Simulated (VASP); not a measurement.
Input:

```xyz
2
Lattice="3.7242 -2.1159 -0.0534 3.7242 2.1159 -0.0534 2.5720 0.0000 3.4256" Properties=species:S:1:pos:R:3 pbc="T T T"
Sb     2.4183     0.0000     0.8009
Sb     7.6021     0.0000     2.5178
```

Computed with PBEsol GGA, VASP's PBE PAW potentials (set 64) (plane waves; VASP). Run with 500 eV cut-off, 11×11×11 Γ-centred mesh, first-order Methfessel-Paxton smearing of 0.10 eV, potentials Sb.

Energy and stress use the plane-wave basis of the starting cell.

Q: The ions, cell shape and volume at an external pressure of 10.0 GPa are relaxed. Which structure does the run end with?

A: 
```xyz
2
Lattice="3.6142 -2.0754 -0.0652 3.6142 2.0754 -0.0652 2.4840 0.0000 3.3472" Properties=species:S:1:pos:R:3 pbc="T T T"
Sb     2.4188     0.0000     0.8011
Sb     7.2935     0.0000     2.4156
```
Space group R-3m (166), at a tolerance of 0.03 Å. The structure is almost simple cubic. So small a remaining distortion depends on the k-mesh and the force threshold, so this run doesn't settle whether it survives at this pressure.

Q: How do energy and volume change from the first to the last step?

A: The energy (σ→0) changes by +83.1 meV/atom and the volume by -6.8 %, in 12 ionic steps.

```json
[
 {"step": "1", "E(σ→0) (eV)": "-9.0487", "max force (eV/Å)": "0.005", "pressure (GPa)": "4.98", "volume (Å³)": "54.57"},
 {"step": "2", "E(σ→0) (eV)": "-8.6021", "max force (eV/Å)": "0.619", "pressure (GPa)": "18.60", "volume (Å³)": "48.09"},
 {"step": "3", "E(σ→0) (eV)": "-8.9172", "max force (eV/Å)": "0.249", "pressure (GPa)": "9.92", "volume (Å³)": "51.71"},
 {"step": "4", "E(σ→0) (eV)": "-8.9137", "max force (eV/Å)": "0.255", "pressure (GPa)": "10.03", "volume (Å³)": "51.65"},
 {"step": "5", "E(σ→0) (eV)": "-8.9081", "max force (eV/Å)": "0.200", "pressure (GPa)": "10.05", "volume (Å³)": "51.48"},
 {"step": "6", "E(σ→0) (eV)": "-8.8847", "max force (eV/Å)": "0.085", "pressure (GPa)": "10.30", "volume (Å³)": "50.97"},
 {"step": "7", "E(σ→0) (eV)": "-8.8171", "max force (eV/Å)": "0.043", "pressure (GPa)": "12.18", "volume (Å³)": "49.95"},
 {"step": "8", "E(σ→0) (eV)": "-8.8651", "max force (eV/Å)": "0.043", "pressure (GPa)": "10.68", "volume (Å³)": "50.63"},
 {"step": "9", "E(σ→0) (eV)": "-8.9396", "max force (eV/Å)": "0.008", "pressure (GPa)": "8.00", "volume (Å³)": "51.90"},
 {"step": "10", "E(σ→0) (eV)": "-8.8871", "max force (eV/Å)": "0.025", "pressure (GPa)": "9.92", "volume (Å³)": "50.96"},
 {"step": "11", "E(σ→0) (eV)": "-8.8860", "max force (eV/Å)": "0.020", "pressure (GPa)": "9.94", "volume (Å³)": "50.94"},
 {"step": "12", "E(σ→0) (eV)": "-8.8825", "max force (eV/Å)": "0.008", "pressure (GPa)": "10.01", "volume (Å³)": "50.89"}
]
```

The compound is Sb in the a7 structure. This run relaxes it under an external pressure of 10 GPa, where real antimony has already left this structure for an incommensurate host–guest phase. Symmetry was kept, so distortions that lower it aren't found.
